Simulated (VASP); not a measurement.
BPd3 (a cell with a defect): single point with PBE

BPd3 (a cell with a defect):

```
Pd B
1.0
     4.22901    0.02685   -0.01875
     0.02685    4.09259    0.02377
    -0.01875    0.02377    4.17630
Pd B
3 1
Direct
  0.02052 0.47517 0.54216
  0.51663 0.99409 0.49669
  0.51349 0.52147 0.97109
  0.53792 0.49416 0.51742
```

The cell was built by a generator and needn't be a form met in nature.

| Property | Result |
| --- | --- |
| Program | VASP 6.6.1 |
| Task | single point |
| Functional | PBE |
| Potentials or basis | VASP PAW PBE potentials, release 64 (Pd, B) |
| Cutoff | 520 eV |
| k mesh | 4 × 4 × 4 |
| Occupations | methfessel-paxton, width 0.15 eV |
| Spin | no spin polarisation |
| Dipole correction | no |
| Further INCAR settings | ALGO = Normal; EDIFF = 1e-06; NBANDS = 24 |

```
Pressure               : -0.3 GPa
Largest force          : 2.670 eV/Å
Band gap on the k mesh : none (metal or under the smearing width)
```

Forces on the atoms (eV/Å):
```
Pd   0.297 -0.062 -0.399
Pd  -0.110  0.191 -0.560
Pd  -0.087  0.037  2.668
B   -0.100 -0.166 -1.709
```

Stress tensor (GPa, compression positive):
```
-3.91 -0.35  0.01
-0.35  0.79 -0.02
 0.01 -0.02  2.17
```

Levels at points of the mesh, in eV from the Fermi level:
```
           k point  band 13  band 14  band 15  band 16  band 17  band 18  band 19  band 20
(0.00, 0.00, 0.00)    -1.05    -0.56    -0.38    -0.29     0.20     0.28     0.43     7.19
(0.50, 0.00, 0.00)    -1.40    -1.16    -0.88    -0.82    -0.38     2.12     2.25     7.10
(0.00, 0.50, 0.00)    -1.31    -1.24    -1.09    -0.83    -0.46     2.53     2.55     6.98
(0.50, 0.50, 0.00)    -1.59    -1.10    -1.03    -0.78     1.35     1.53     2.48     3.92
(0.00, 0.00, 0.50)    -1.19    -1.15    -1.09    -0.73    -0.32     2.26     2.29     6.89
(0.50, 0.00, 0.50)    -1.54    -1.37    -0.95    -0.77     1.15     1.37     2.48     3.65
(0.00, 0.50, 0.50)    -1.25    -1.13    -0.79    -0.79     1.31     1.56     2.51     3.76
(0.50, 0.50, 0.50)    -0.81    -0.48    -0.37    -0.28     2.66     2.72     2.85     3.35
```

Wall time 37 s on 1 thread of Intel(R) Xeon(R) Platinum 8259CL CPU @ 2.50GHz (Skylake/Cascade Lake) (shared host), peak memory 0.2 GiB.

Caveat: the k mesh is coarse (spacing up to 0.38 Å⁻¹), so the values aren't converged.
